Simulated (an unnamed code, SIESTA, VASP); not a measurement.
**Ga2HgTe4 (I-4, 7 atoms in the cell) computed with different codes at matched settings**

Self-consistent single point.

```
CELL_PARAMETERS angstrom
     -3.10161     3.10161     5.95895
      3.10161    -3.10161     5.95895
      3.10161     3.10161    -5.95895
ATOMIC_POSITIONS crystal
  Ga 0.50000 0.50000 0.00000
  Ga 0.25000 0.75000 0.50000
  Hg 0.00000 0.00000 0.00000
  Te 0.60794 0.13692 0.02048
  Te 0.86308 0.88356 0.47102
  Te 0.11644 0.58746 0.97952
  Te 0.41254 0.39206 0.52898
```

Shared settings, as the unnamed code writes them: kpoints.mp_grid.grid = 3 3 3; magnetization.spin_orbit = true; scf.occupations.method = fermi_dirac; scf.occupations.width = 0.01 eV. Potentials and cutoffs stand in the table.

| code | model | pressure (GPa) | largest force (eV/Å) | gap on the mesh (eV) | cutoff |
|---|---|---|---|---|---|
| SIESTA | GGA PBEsol with spin-orbit coupling, numerical atomic orbitals DZP, PseudoDojo PBEsol fully relativistic norm-conserving potentials (rewritten from UPF to PSML) | – | 0.479 | 0.451 | grid 350 Ry |
| VASP | PBEsol, spin-orbit coupling, VASP's PBE PAW potentials (set 64) | -0.97 | 0.116 | 0.387 | 300 eV |
| unnamed code | PBEsol with spin-orbit coupling, PAW files made with PBE | -1.04 | 0.126 | 0.403 | default |

A dash marks a value that a program does not give, or that is left out as unsure.

Gaps are read on the mesh.

The spread over the programs that give each value: pressure within 0.07 GPa; largest force within 0.363 eV/Å; gap on the mesh within 0.064 eV.

SIESTA uses small atom-centred bases, whose incompleteness enters pressures, forces and empty levels differently from a plane-wave cutoff. The unnamed code's pressure is given at a fixed set of plane waves, as the other plane-wave codes print theirs; with its correction for the finite basis it is -1.00 GPa. In the force vectors, SIESTA (by 0.362) lies more than 0.08 eV/Å from the median of the plane-wave programs.

VASP's run is marked for a possible Pulay error in its stress at this cutoff; no cutoff test was made.

The starting cell comes from a database of computed structures (which also holds hypothetical and non-ambient phases and stackings), without a prior relaxation at this level.

Keys are those of the unnamed code.
